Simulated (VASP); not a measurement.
These are r2SCAN meta-GGA, VASP's PBE PAW potentials (set 64) (plane waves; VASP 6.6.1) values and carry that method's errors.

A VASP calculation is set up with these files.

File POSCAR:
```
W2C
1
    3.0479304780    -0.0000000000    -0.0000000000
   -1.5239652390     2.6395849383     0.0000000000
    0.0000000000    -0.0000000000     4.6133843398
W C
2 1
Direct
  0.3333330000   0.6666670000   0.7458271333
  0.6666670000   0.3333330000   0.2541728667
  0.0000000000   1.0000000000   0.0000000000
```

### INCAR
```
SYSTEM=W2C
PREC=Accurate; ENCUT=520; LREAL=F
LASPH=T
EDIFF=1E-6; NELM=100; ALGO=Normal
LMAXMIX=6; LMIXTAU=T
ISMEAR=1; SIGMA=0.1
METAGGA=R2SCAN
IBRION=2; NSW=60; ISIF=3
EDIFFG=-0.02
LWAVE=F; LCHARG=F
```

File KPOINTS:
```
Automatic
0
gamma
 10 10 6
0 0 0
```

POTCAR, in this order: W_sv C (PBE.64 set). Program: vasp_std.

What VASP printed:

### OSZICAR
```
       N       E                     dE             d eps       ncg     rms          rms(c)
DAV:   1     0.258363769851E+03    0.25836E+03   -0.20187E+04  2880   0.192E+03
DAV:   2    -0.106975078262E+03   -0.36534E+03   -0.35494E+03  3052   0.536E+02
DAV:   3    -0.123638462955E+03   -0.16663E+02   -0.15902E+02  3608   0.105E+02
DAV:   4    -0.124045695279E+03   -0.40723E+00   -0.40137E+00  3584   0.147E+01
DAV:   5    -0.124053119456E+03   -0.74242E-02   -0.73342E-02  3456   0.184E+00    0.420E+01
DAV:   6    -0.113106286428E+03    0.10947E+02   -0.19900E+01  3748   0.385E+01    0.111E+01
DAV:   7    -0.111322018226E+03    0.17843E+01   -0.17894E+00  3240   0.103E+01    0.384E+00
DAV:   8    -0.112291475921E+03   -0.96946E+00   -0.92510E-01  3036   0.699E+00    0.214E+00
DAV:   9    -0.112383203274E+03   -0.91727E-01   -0.69063E-02  3228   0.233E+00    0.647E-01
DAV:  10    -0.112377809122E+03    0.53942E-02   -0.28737E-02  3264   0.134E+00    0.380E-01
DAV:  11    -0.112384245492E+03   -0.64364E-02   -0.29362E-02  3172   0.116E+00    0.199E-01
DAV:  12    -0.112388494721E+03   -0.42492E-02   -0.31135E-03  3052   0.446E-01    0.966E-02
DAV:  13    -0.112389846521E+03   -0.13518E-02   -0.11388E-03  3236   0.225E-01    0.324E-02
DAV:  14    -0.112390132792E+03   -0.28627E-03   -0.13153E-04  3144   0.978E-02    0.195E-02
DAV:  15    -0.112390208324E+03   -0.75531E-04   -0.23066E-05  3156   0.348E-02    0.121E-02
DAV:  16    -0.112390220999E+03   -0.12675E-04   -0.27134E-05  2980   0.415E-02    0.281E-03
DAV:  17    -0.112390237592E+03   -0.16593E-04   -0.53188E-06  2348   0.225E-02    0.169E-03
DAV:  18    -0.112390234507E+03    0.30848E-05   -0.44066E-07  1516   0.711E-03    0.397E-04
DAV:  19    -0.112390235922E+03   -0.14151E-05   -0.17241E-07  1500   0.315E-03    0.474E-04
DAV:  20    -0.112390235684E+03    0.23851E-06   -0.44372E-08  1484   0.225E-03
   1 F= -.11239024E+03 E0= -.11238964E+03  d E =-.112390E+03
       N       E                     dE             d eps       ncg     rms          rms(c)
DAV:   1    -0.113138083610E+03   -0.74785E+00   -0.25165E+01  2880   0.660E+01    0.111E+01
DAV:   2    -0.112435393839E+03    0.70269E+00   -0.20636E+00  2880   0.140E+01    0.315E+00
DAV:   3    -0.112311637560E+03    0.12376E+00   -0.42424E-01  2988   0.605E+00    0.119E+00
DAV:   4    -0.112308194557E+03    0.34430E-02   -0.31018E-02  3128   0.169E+00    0.596E-01
DAV:   5    -0.112296166243E+03    0.12028E-01   -0.47426E-02  2904   0.196E+00    0.243E-01
DAV:   6    -0.112314135601E+03   -0.17969E-01   -0.65243E-03  3000   0.760E-01    0.175E-01
DAV:   7    -0.112315473284E+03   -0.13377E-02   -0.16802E-03  3164   0.393E-01    0.882E-02
DAV:   8    -0.112316017099E+03   -0.54382E-03   -0.62763E-04  3276   0.226E-01    0.178E-02
DAV:   9    -0.112316033619E+03   -0.16520E-04   -0.33649E-05  3248   0.560E-02    0.107E-02
DAV:  10    -0.112316040961E+03   -0.73426E-05   -0.17916E-06  2264   0.191E-02    0.707E-03
DAV:  11    -0.112316032196E+03    0.87651E-05   -0.68878E-06  2856   0.209E-02    0.225E-03
DAV:  12    -0.112316034170E+03   -0.19732E-05   -0.64589E-07  1508   0.780E-03    0.161E-03
DAV:  13    -0.112316034179E+03   -0.97425E-08   -0.18037E-07  1492   0.304E-03
   2 F= -.11231603E+03 E0= -.11231584E+03  d E =0.742015E-01
       N       E                     dE             d eps       ncg     rms          rms(c)
DAV:   1    -0.112858026036E+03   -0.54199E+00   -0.13627E+01  2880   0.471E+01    0.928E+00
DAV:   2    -0.112472453472E+03    0.38557E+00   -0.10902E+00  2896   0.107E+01    0.234E+00
DAV:   3    -0.112398715261E+03    0.73738E-01   -0.22446E-01  3048   0.453E+00    0.118E+00
DAV:   4    -0.112391833746E+03    0.68815E-02   -0.20713E-02  3064   0.137E+00    0.460E-01
DAV:   5    -0.112384559677E+03    0.72741E-02   -0.34903E-02  2916   0.169E+00    0.224E-01
DAV:   6    -0.112398033648E+03   -0.13474E-01   -0.59462E-03  2976   0.640E-01    0.132E-01
DAV:   7    -0.112399242785E+03   -0.12091E-02   -0.12818E-03  3192   0.326E-01    0.336E-02
DAV:   8    -0.112399263818E+03   -0.21033E-04   -0.22749E-04  3356   0.125E-01    0.152E-02
DAV:   9    -0.112399269429E+03   -0.56106E-05   -0.23075E-05  3176   0.434E-02    0.687E-03
DAV:  10    -0.112399268028E+03    0.14009E-05   -0.25474E-06  2372   0.174E-02    0.329E-03
DAV:  11    -0.112399272862E+03   -0.48342E-05   -0.94010E-07  1500   0.807E-03    0.652E-04
DAV:  12    -0.112399272868E+03   -0.57644E-08   -0.23529E-07  1476   0.418E-03
   3 F= -.11239927E+03 E0= -.11239878E+03  d E =-.903718E-02
       N       E                     dE             d eps       ncg     rms          rms(c)
DAV:   1    -0.112399296490E+03   -0.23628E-04   -0.59248E-04  2888   0.317E-01    0.602E-02
DAV:   2    -0.112399278041E+03    0.18449E-04   -0.48032E-05  2904   0.701E-02    0.159E-02
DAV:   3    -0.112399276942E+03    0.10996E-05   -0.98098E-06  3040   0.298E-02    0.701E-03
DAV:   4    -0.112399275474E+03    0.14678E-05   -0.65701E-07  1460   0.811E-03    0.315E-03
DAV:   5    -0.112399278594E+03   -0.31200E-05   -0.11729E-06  1748   0.895E-03    0.114E-03
DAV:   6    -0.112399277790E+03    0.80440E-06   -0.17395E-07  1452   0.377E-03
   4 F= -.11239928E+03 E0= -.11239878E+03  d E =-.904211E-02
       N       E                     dE             d eps       ncg     rms          rms(c)
DAV:   1    -0.112401052847E+03   -0.17743E-02   -0.92043E-02  2880   0.366E+00    0.256E-01
DAV:   2    -0.112400116896E+03    0.93595E-03   -0.72530E-03  2980   0.796E-01    0.131E-01
DAV:   3    -0.112399844923E+03    0.27197E-03   -0.72371E-04  3400   0.297E-01    0.461E-02
DAV:   4    -0.112399825210E+03    0.19713E-04   -0.13804E-04  3388   0.991E-02    0.190E-02
DAV:   5    -0.112399835244E+03   -0.10035E-04   -0.48141E-05  3008   0.708E-02    0.120E-02
DAV:   6    -0.112399839418E+03   -0.41736E-05   -0.10550E-05  3132   0.353E-02    0.319E-03
DAV:   7    -0.112399840445E+03   -0.10273E-05   -0.10678E-06  1708   0.114E-02    0.126E-03
DAV:   8    -0.112399839585E+03    0.85999E-06   -0.60311E-07  1528   0.763E-03
   5 F= -.11239984E+03 E0= -.11239929E+03  d E =-.561796E-03
       N       E                     dE             d eps       ncg     rms          rms(c)
DAV:   1    -0.112401111377E+03   -0.12709E-02   -0.81995E-02  2888   0.346E+00    0.243E-01
DAV:   2    -0.112400258742E+03    0.85263E-03   -0.64880E-03  2976   0.753E-01    0.124E-01
DAV:   3    -0.112400014583E+03    0.24416E-03   -0.65115E-04  3404   0.281E-01    0.441E-02
DAV:   4    -0.112399996967E+03    0.17617E-04   -0.12389E-04  3396   0.938E-02    0.181E-02
DAV:   5    -0.112400005986E+03   -0.90191E-05   -0.42760E-05  3012   0.670E-02    0.115E-02
DAV:   6    -0.112400009114E+03   -0.31287E-05   -0.94862E-06  3104   0.339E-02    0.303E-03
DAV:   7    -0.112400009996E+03   -0.88213E-06   -0.98390E-07  1684   0.111E-02
   6 F= -.11240001E+03 E0= -.11239940E+03  d E =-.732207E-03
```

**OUTCAR**
```
------------------------ aborting loop because EDIFF is reached ----------------------------------------
  FORCE on cell =-STRESS in cart. coord.  units (eV):
  Direction    XX          YY          ZZ          XY          YZ          ZX
  --------------------------------------------------------------------------------------
  Total        0.0025852      0.0025852     -0.0029255      0.0000000      0.0000000      0.0000000
  in kB        0.1101985      0.1101984     -0.1247056      0.0000000      0.0000000      0.0000000
  external PRESSURE =       0.0318971 kB  Pullay stress =       0.0000000 kB
  volume of cell :       37.59
      direct lattice vectors                 reciprocal lattice vectors
     3.051997522 -0.000000000  0.000000000     0.327654263  0.189171298 -0.000000000
    -1.525998761  2.643107101  0.000000000     0.000000000  0.378342595 -0.000000000
     0.000000000  0.000000000  4.659336698     0.000000000  0.000000000  0.214622824
 POSITION                                       TOTAL-FORCE (eV/Angst)
 -----------------------------------------------------------------------------------
     -0.00000      1.76207      3.46948        -0.000000      0.000000     -0.002600
      1.52600      0.88103      1.18985         0.000000      0.000000      0.002600
      0.00000     -0.00000      0.00000        -0.000000      0.000000      0.000000
 -----------------------------------------------------------------------------------
    total drift:                                0.000000     -0.000000      0.000000
  FREE ENERGIE OF THE ION-ELECTRON SYSTEM (eV)
  ---------------------------------------------------
  free  energy   TOTEN  =      -112.4000099965 eV

  energy  without entropy=     -112.3981800374  energy(sigma->0) =     -112.39940001

 reached required accuracy - stopping structural energy minimisation
```
(Selected blocks of OUTCAR.)

### CONTCAR
```
W2C
   1.00000000000000
     3.0519975221988629   -0.0000000000000000    0.0000000000000000
    -1.5259987610994314    2.6431071007766787    0.0000000000000000
     0.0000000000000000    0.0000000000000000    4.6593366981219608
  W               C
     2     1
Direct
     0.3333330000000032    0.6666669999999968    0.7446305994310145
     0.6666669999999968    0.3333330000000032    0.2553694005689856
     0.0000000000000000    0.0000000000000000    0.0000000000000000
```

The structure comes from a computed database's W2C entry (P-3m1); how it stands against other phases isn't given here. This run relaxes it. Symmetry was kept, so distortions that lower it aren't found. The start is the result of an earlier pass.
